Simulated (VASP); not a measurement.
These are vdW-DF2, VASP's PBE PAW potentials (set 64) (plane waves; VASP) values and carry that method's errors.

A VASP calculation is set up with these files.

**KPOINTS**
```
Automatic
0
G
 10 10 10
0 0 0
```

POSCAR:
```
HgS
1
    0.0000000000     3.0346740624     3.0346740624
    3.0346740624     0.0000000000     3.0346740624
    3.0346740624     3.0346740624     0.0000000000
Hg S
1 1
Direct
  0.0000000000   0.0000000000   0.0000000000
  0.2500000000   0.2500000000   0.2500000000
```

### INCAR
```
ISIF = 2   ! forces and stress, cell fixed
AGGAC = 0.0
ALGO = Normal
LCHARG = F
LREAL = F
ENCUT = 520   ! plane-wave cut-off (eV)
LASPH = T   ! aspherical one-centre terms
LMAXMIX = 6   ! l cut-off of mixed one-centre charges
LUSE_VDW = T
SIGMA = 0.1   ! width (eV)
EDIFF = 1E-7
ZAB_VDW = -1.8867
LWAVE = F
NELM = 100   ! most electronic steps
GGA = ML
ISMEAR = 1   ! Methfessel-Paxton
PREC = Accurate
SYSTEM = HgS
```

POTCAR, in this order: Hg S (PBE.64 set). Program: vasp_std.

Unless said otherwise, spin-orbit coupling is left out, though it shifts the bands of the heavy elements here.

Question: What does the run give for the energy per atom (σ→0), pressure, band gap (on the k-mesh)?

Answer: 
```
Quantity                                                    Result
------------------------  ----------------------------------------
energy per atom (σ→0)                                0.026 eV/atom
band gap (on the k-mesh)  none (metal, semimetal or under 0.01 eV)
pressure                                                  2.87 GPa
```

### OSZICAR
```
...
DAV:   7     0.497634693177E-01   -0.68737E-02   -0.22122E-01  1222   0.383E+00    0.354E+00
DAV:   8     0.506208531024E-01    0.85738E-03   -0.20851E-02  1327   0.203E+00    0.266E-01
DAV:   9     0.513961436895E-01    0.77529E-03   -0.30984E-03  1447   0.871E-01    0.872E-02
DAV:  10     0.513082517343E-01   -0.87892E-04   -0.36091E-04  1282   0.190E-01    0.653E-02
DAV:  11     0.513010897528E-01   -0.71620E-05   -0.20154E-05  1461   0.628E-02    0.484E-02
DAV:  12     0.512947253990E-01   -0.63644E-05   -0.11119E-05  1272   0.374E-02    0.859E-03
DAV:  13     0.512947531183E-01    0.27719E-07   -0.18292E-07  1257   0.480E-03
   1 F= 0.51294753E-01 E0= 0.51233500E-01  d E =0.183760E-03
```

The compound is HgS in the zinc blende structure, metacinnabar; cinnabar is the stable form. This cell is one point of a volume scan, at 0.94 of the reference volume.
